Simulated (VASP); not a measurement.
Level of theory: r2SCAN meta-GGA, VASP's PBE PAW potentials (set 64) (plane waves; VASP 6.6.1).

VASP ran on this input.

File KPOINTS:
```
Automatic mesh
0
Gamma
11 7 1
0 0 0
```

INCAR:
```
ALGO  =  Normal
DIPOL  =  0.5 0.5 0.5
EDIFF  =  1E-6
ENCUT  =  400
IDIPOL  =  3
ISMEAR  =  1
ISPIN  =  2
LASPH  =  .TRUE.
LCHARG  =  .FALSE.
LDIPOL  =  .TRUE.
LMAXMIX  =  4
LMIXTAU  =  .TRUE.
LORBIT  =  11
LREAL  =  .FALSE.
LVHAR  =  .TRUE.
LWAVE  =  .FALSE.
MAGMOM  =  8*2.5
METAGGA  =  R2SCAN
NELM  =  100
NELMIN  =  4
PREC  =  Normal
SIGMA  =  0.1
SYSTEM  =  Fe(211) slab
```

**POSCAR**
```
Fe(211) slab
1
    2.4749811636     0.0000000000     0.0000000000
    0.0000000000     4.0416272433     0.0000000000
    0.0000000000     0.0000000000    24.2702992394
Fe
8
Direct
  0.2775593570   0.7500000000   0.3338644811
  0.7053440632   0.2500000000   0.3775816179
  0.0051577897   0.7500000000   0.4279683797
  0.3365536976   0.2500000000   0.4760395549
  0.6634463024   0.7500000000   0.5239604451
  0.9948422103   0.2500000000   0.5720316203
  0.2946559368   0.7500000000   0.6224183821
  0.7224406430   0.2500000000   0.6661355189
```

POTCAR, in this order: Fe (PBE.64 set). Program: vasp_std. Read from the step before: WAVECAR.

The resulting files:

File OUTCAR:
```
 ion  position               nearest neighbor table
   1  0.278  0.750  0.334-   3 2.38   2 2.52   2 2.52   2 2.69   2 2.69   3 2.91
   2  0.705  0.250  0.378-   3 2.48   3 2.48   1 2.52   1 2.52   4 2.56   1 2.69   1 2.69   4 2.85
                             3 2.93   3 2.93
   3  0.005  0.750  0.428-   1 2.38   4 2.47   4 2.47   2 2.48   2 2.48   5 2.48   5 2.84   4 2.86
                             4 2.86   1 2.91   2 2.93   2 2.93
   4  0.337  0.250  0.476-   5 2.47   5 2.47   3 2.47   3 2.47   6 2.48   2 2.56   6 2.84   2 2.85
                             3 2.86   3 2.86   5 2.87   5 2.87
   5  0.663  0.750  0.524-   4 2.47   4 2.47   6 2.47   6 2.47   3 2.48   7 2.56   3 2.84   7 2.85
                             6 2.86   6 2.86   4 2.87   4 2.87
   6  0.995  0.250  0.572-   8 2.38   5 2.47   5 2.47   7 2.48   7 2.48   4 2.48   4 2.84   5 2.86
                             5 2.86   8 2.91   7 2.93   7 2.93
   7  0.295  0.750  0.622-   6 2.48   6 2.48   8 2.52   8 2.52   5 2.56   8 2.69   8 2.69   5 2.85
                             6 2.93   6 2.93
   8  0.722  0.250  0.666-   6 2.38   7 2.52   7 2.52   7 2.69   7 2.69   6 2.91
  LATTYP: Found a simple orthorhombic cell.
 ALAT       =     2.4749811636
 B/A-ratio  =     1.6329931325
 C/A-ratio  =     9.8062561430
 Subroutine PRICEL returns:
 Original cell was already a primitive cell.
 Subroutine GETGRP returns: Found  4 space group operations
The static configuration has the point symmetry S_2 .
 The point group associated with its full space group is C_2h.
The dynamic configuration has the point symmetry S_2 .
The overall configuration has the point symmetry S_2 .
 Subroutine INISYM returns: Found  4 space group operations
 Subroutine IBZKPT returns following result:
 Found     24 irreducible k-points:

 Following reciprocal coordinates:
            Coordinates               Weight
  0.000000  0.000000  0.000000      1.000000
  0.090909  0.000000  0.000000      2.000000
  0.181818  0.000000  0.000000      2.000000
  0.272727  0.000000  0.000000      2.000000
  0.363636  0.000000  0.000000      2.000000
  0.454545  0.000000  0.000000      2.000000
  0.000000  0.142857  0.000000      2.000000
  0.090909  0.142857  0.000000      4.000000
...
```

OSZICAR:
```
       N       E                     dE             d eps       ncg     rms          rms(c)
DAV:   1    -0.111698435972E+03   -0.11170E+03   -0.11454E-04  6184   0.203E-01    0.652E-02
DAV:   2    -0.111698772621E+03   -0.33665E-03   -0.19373E-03  7168   0.860E-01    0.253E-01
DAV:   3    -0.111698400615E+03    0.37201E-03   -0.11597E-03  6856   0.662E-01    0.353E-02
DAV:   4    -0.111698393177E+03    0.74374E-05   -0.49945E-05  6048   0.950E-02    0.115E-02
DAV:   5    -0.111698392752E+03    0.42567E-06   -0.11998E-05  5144   0.418E-02    0.263E-03
DAV:   6    -0.111698400041E+03   -0.72890E-05   -0.46857E-06  4184   0.182E-02    0.173E-03
DAV:   7    -0.111698400997E+03   -0.95611E-06   -0.30102E-06  4008   0.144E-02
   1 F= -.11169840E+03 E0= -.11169800E+03  d E =-.121665E-02  mag=    22.0220
```

### OUTCAR
```
------------------------ aborting loop because EDIFF is reached ----------------------------------------
  FORCE on cell =-STRESS in cart. coord.  units (eV):
  Direction    XX          YY          ZZ          XY          YZ          ZX
  --------------------------------------------------------------------------------------
  Total       -2.0516867     -4.5621604     -0.3213750      0.0000000      0.0000000      0.6831386
  in kB      -13.5399902    -30.1077184     -2.1208960      0.0000000      0.0000000      4.5083343
  external PRESSURE =     -15.2562015 kB  Pullay stress =       0.0000000 kB
  volume of cell :      242.77
      direct lattice vectors                 reciprocal lattice vectors
     2.474981164  0.000000000  0.000000000     0.404043479  0.000000000  0.000000000
     0.000000000  4.041627243  0.000000000     0.000000000  0.247425094  0.000000000
     0.000000000  0.000000000 24.270299239     0.000000000  0.000000000  0.041202623
 POSITION                                       TOTAL-FORCE (eV/Angst)
 -----------------------------------------------------------------------------------
      0.68695      3.03122      8.10299        -0.029167      0.000000     -0.016649
      1.74571      1.01041      9.16402        -0.080737      0.000000      0.018338
      0.01277      3.03122     10.38692         0.008736     -0.000000     -0.001407
      0.83296      1.01041     11.55362         0.003548      0.000000     -0.000823
      1.64202      3.03122     12.71668        -0.003548      0.000000      0.000823
      2.46222      1.01041     13.88338        -0.008736      0.000000      0.001407
      0.72927      3.03122     15.10628         0.080737      0.000000     -0.018338
      1.78803      1.01041     16.16731         0.029167      0.000000      0.016649
 -----------------------------------------------------------------------------------
    total drift:                               -0.000000     -0.000000      0.000000
  FREE ENERGIE OF THE ION-ELECTRON SYSTEM (eV)
  ---------------------------------------------------
  free  energy   TOTEN  =      -111.6984009969 eV

  energy  without entropy=     -111.6971843453  energy(sigma->0) =     -111.69799545

 total charge

# of ion       s       p       d       tot
------------------------------------------
    1        0.486   0.363   6.134   6.983
    2        0.471   0.500   6.155   7.125
    3        0.483   0.544   6.209   7.236
    4        0.478   0.547   6.178   7.202
    5        0.478   0.547   6.178   7.202
    6        0.483   0.544   6.209   7.236
    7        0.471   0.500   6.155   7.125
    8        0.486   0.363   6.134   6.983
--------------------------------------------------
tot          3.835   3.907  49.352  57.095

 magnetization (x)

# of ion       s       p       d       tot
------------------------------------------
    1        0.019  -0.031   3.050   3.038
    2       -0.010  -0.103   2.860   2.747
    3       -0.012  -0.107   2.778   2.659
    4       -0.013  -0.113   2.811   2.685
    5       -0.013  -0.113   2.811   2.685
    6       -0.012  -0.107   2.778   2.659
    7       -0.010  -0.103   2.860   2.747
    8        0.019  -0.031   3.050   3.038
--------------------------------------------------
tot         -0.032  -0.708  22.998  22.258
```
(Selected blocks of OUTCAR.)

File OUTCAR:
```
 val. band max:       -0.1714994412   @ k =   0.0909   0.4286   0.0000

 cond. band min:      -0.1689014452   @ k =   0.3636   0.4286   0.0000


 Fermi energy:        -0.1692207297

 spin component 1

 k-point     1 :       0.0000    0.0000    0.0000
  band No.  band energies     occupation
      1      -8.4050      1.00000
      2      -7.4793      1.00000
      3      -6.1690      1.00000
      4      -5.4791      1.00000
      5      -5.1363      1.00000
      6      -5.0756      1.00000
      7      -4.7272      1.00000
      8      -4.6221      1.00000
      9      -4.2705      1.00000
     10      -4.2360      1.00000
     11      -4.1983      1.00000
     12      -4.1024      1.00000
     13      -3.9893      1.00000
     14      -3.7420      1.00000
     15      -3.7115      1.00000
     16      -3.6748      1.00000
     17      -3.6187      1.00000
     18      -3.6066      1.00000
     19      -3.5337      1.00000
     20      -3.4134      1.00000
     21      -3.3240      1.00000
     22      -3.2780      1.00000
     23      -3.1746      1.00000
     24      -3.0115      1.00000
     25      -2.9693      1.00000
     26      -2.7333      1.00000
     27      -2.6984      1.00000
     28      -2.6708      1.00000
     29      -2.6402      1.00000
     30      -2.4562      1.00000
     31      -2.1839      1.00000
     32      -2.1353      1.00000
     33      -2.1247      1.00000
     34      -2.1058      1.00000
     35      -2.0335      1.00000
     36      -1.9687      1.00000
     37      -1.9582      1.00000
     38      -1.9319      1.00000
     39      -1.8096      1.00000
     40      -1.7541      1.00000
     41      -1.7405      1.00000
     42      -1.5888      1.00000
     43      -1.3067      1.00000
     44      -1.1352      1.00000
     45       0.0278     -0.00880
     46       1.0242     -0.00000
     47       2.1874      0.00000
     48       2.8071      0.00000

...
```

This is a static run, and its electronic loop converged. The atoms were held fixed and are not fully relaxed: forces of up to 0.08 eV/Å remain.

The cell is a thin slab with vacuum, built from Fe (bcc): (211) face.
